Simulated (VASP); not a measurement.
VASP ran on this input.

### INCAR
```
SYSTEM = ZrSe2
PREC = Accurate; ENCUT = 400; LREAL = .False.
LASPH = .True.
EDIFF = 1E-6; NELM = 100; ALGO = Normal
LMAXMIX = 4
ISMEAR = 0; SIGMA = 0.05
GGA = PE
IBRION = 2; NSW = 40; ISIF = 2
EDIFFG = -0.01
LWAVE = .False.; LCHARG = .False.
```

**POSCAR**
```
ZrSe2
1.0
  1.9227000000  -3.3302140000   0.0000000000
  1.9227000000   3.3302140000   0.0000000000
  0.0000000000   0.0000000000   6.2628000000
Zr Se
1 2
Direct
  0.0236990913   0.0387131415   0.0000000000
  0.3333330000   0.6666670000   0.2550000000
  0.6666670000   0.3333330000   0.7450000000
```

**KPOINTS**
```
Automatic mesh
0
Gamma
5 5 3
0 0 0
```

POTCAR, in this order: Zr_sv Se (PBE.64 set). Program: vasp_std.

Problem. Translate this PBE calculation to Quantum ESPRESSO's pw.x.

Solution. One equivalent input (not run):
```
&CONTROL
  calculation = 'relax'
  pseudo_dir = './pseudo'
  outdir = './out'
  tprnfor = .true.
  tstress = .true.
  nstep = 40
  forc_conv_thr = 0.00039
/
&SYSTEM
  ibrav = 0
  nat = 3
  ntyp = 2
  ecutwfc = 86
  occupations = 'smearing'
  smearing = 'gaussian'
  degauss = 0.003675
  input_dft = 'pbe'
/
&ELECTRONS
  conv_thr = 7.3e-08
  electron_maxstep = 100
/
&IONS
/
ATOMIC_SPECIES
  Zr 91.224 Zr.upf
  Se 78.971 Se.upf
CELL_PARAMETERS angstrom
     1.9227000   -3.3302140    0.0000000
     1.9227000    3.3302140    0.0000000
     0.0000000    0.0000000    6.2628000
ATOMIC_POSITIONS crystal
  Zr   0.0236991  0.0387131  0.0000000
  Se   0.3333330  0.6666670  0.2550000
  Se   0.6666670  0.3333330  0.7450000
K_POINTS automatic
  5 5 3 0 0 0
```
Limits of the translation: the potentials are each code's own (VASP's PAW set, PseudoDojo norm-conserving files in pw.x), so ENCUT and ecutwfc are chosen apart and not converted; conv_thr bounds pw.x's estimated SCF error, while EDIFF bounds the energy change between steps; forc_conv_thr acts on force components and is met together with etot_conv_thr.

The compound is ZrSe2 in the 1T layered structure. In the starting cell atoms are displaced from their ideal sites. This run relaxes the ions in a fixed cell.
